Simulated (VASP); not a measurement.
## AgCl in VASP 6.6.1, single-point calculation

INCAR

```
NSW = 0
NELM = 95
IBRION = -1
NBANDS = 16
ISIF = 2
LREAL = .FALSE.
ENCUT = 520
LASPH = .TRUE.
SIGMA = 0.02
GGA = PE
LCHARG = .FALSE.
LWAVE = .FALSE.
PREC = Accurate
ISMEAR = -1
EDIFF = 1E-7
```

KPOINTS

```
KPOINTS created by Atomic Simulation Environment
0
Gamma
1 1 1
0 0 0
```

POSCAR

```
Ag Cl
 1.0000000000000000
     0.0000000000000000    2.8178419630999998    3.3106949721999999
     2.8178419630999998    0.0000000000000000    3.3106949721999999
     2.8178419630999998    2.8178419630999998    0.0000000000000000
 Ag  Cl
   1   1
Cartesian
  0.0000000000000000  0.0000000000000000  0.0000000000000000
  1.4089209815499999  1.4089209815499999  1.6553474860999999
```

The recommended PBE PAW datasets give the neutral cell 18 valence electrons.

Command

```
mpirun -np 1 vasp_std
```

OSZICAR

```
N       E                     dE             d eps       ncg     rms          rms(c)
DAV:   1     0.111120065387E+03    0.11112E+03   -0.90747E+03    32   0.101E+03
DAV:   2     0.484358722856E+01   -0.10628E+03   -0.10067E+03    32   0.230E+02
DAV:   3    -0.934669608415E+00   -0.57783E+01   -0.57546E+01    40   0.481E+01
DAV:   4    -0.984215929463E+00   -0.49546E-01   -0.49539E-01    32   0.521E+00
DAV:   5    -0.984994491972E+00   -0.77856E-03   -0.77849E-03    48   0.666E-01    0.103E+01
DAV:   6     0.204698305171E+00    0.11897E+01   -0.19055E+00    32   0.145E+01    0.831E+00
DAV:   7     0.367170197993E+00    0.16247E+00   -0.10868E+00    32   0.801E+00    0.484E+00
DAV:   8     0.357525917055E+00   -0.96443E-02   -0.60383E-02    32   0.248E+00    0.550E-01
DAV:   9     0.358174653616E+00    0.64874E-03   -0.49864E-03    48   0.102E+00    0.207E-01
DAV:  10     0.358240662016E+00    0.66008E-04   -0.90805E-04    32   0.272E-01    0.167E-01
DAV:  11     0.358276697277E+00    0.36035E-04   -0.58080E-05    32   0.106E-01    0.172E-02
DAV:  12     0.358282648851E+00    0.59516E-05   -0.19392E-05    40   0.631E-02    0.109E-02
DAV:  13     0.358282707313E+00    0.58462E-07   -0.16800E-06    32   0.107E-02    0.174E-03
DAV:  14     0.358282830854E+00    0.12354E-06   -0.21552E-07    32   0.487E-03    0.484E-04
DAV:  15     0.358282788475E+00   -0.42379E-07   -0.23417E-08    24   0.127E-03
   1 F= 0.35828279E+00 E0= 0.35828692E+00  d E =-.827284E-05
```

It converged. Results: gap between bands v and c on the k mesh 0.48 eV; least direct gap on the k mesh 0.48 eV; pressure 27.9 GPa. Band v is the last that the valence electrons fill when counted band by band, and c is the next.

Problem. Find the fault in these files.

Solution. One k point for a small cell. On sound settings PBE gives a gap of 1.18 eV on its mesh and a pressure of 1.3 GPa for the intended cell. This run's energy (σ→0) differs from it by 2895 meV an atom.

Cost: the VASP run behind this (2 atoms in its input) took 2.3 s on one MPI rank of Intel Xeon 6975P-C. The host was shared, so the time is rough.
